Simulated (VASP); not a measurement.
All values below come from LDA (Ceperley-Alder, Perdew-Zunger), VASP's LDA PAW potentials (set 64) (plane waves; VASP).

VASP input:

### KPOINTS
```
K-points
0
gamma
  10 9 18
```

### INCAR
```
ENCUT=400   ! plane-wave cut-off (eV)
ALGO=Normal
CSHIFT=0.1
NELM=100
NEDOS=1001
NBANDS=84
LCHARG=F
PREC=Accurate
LWAVE=F
LMAXMIX=4
LASPH=T
LOPTICS=T
LREAL=F   ! projection in real space or not
SIGMA=0.01   ! width (eV)
ISMEAR=0   ! Gaussian
EDIFF=1E-7
SYSTEM=P2Ru
```

**POSCAR**
```
P2Ru
1
    5.0776350800    -0.0000000000     0.0000000000
   -0.0000000000     5.8406083525     0.0000000000
    0.0000000000     0.0000000000     2.8493526713
P Ru
4 2
Direct
  0.3374456399   0.8719365577   0.5000000000
  0.6625543601   0.1280634423   0.5000000000
  0.8374456399   0.6280634423   1.0000000000
  0.1625543601   0.3719365577   0.0000000000
  0.5000000000   0.5000000000   0.5000000000
  0.0000000000   0.0000000000   0.0000000000
```

POTCAR, in this order: P Ru_pv (LDA.64 set). Program: vasp_std.

Task: What will the output report for the number of irreducible k-points (NKPTS), largest plane-wave count, number of space-group operations, FFT grid (NGX, NGY, NGZ)?

Result: 
- number of irreducible k-points (NKPTS): 300
- largest plane-wave count: 1575
- number of space-group operations: 8
- FFT grid (NGX, NGY, NGZ): 36 × 40 × 20

The structure comes from a computed database's P2Ru entry (Pnnm); how it stands against other phases isn't given here. It was relaxed first.
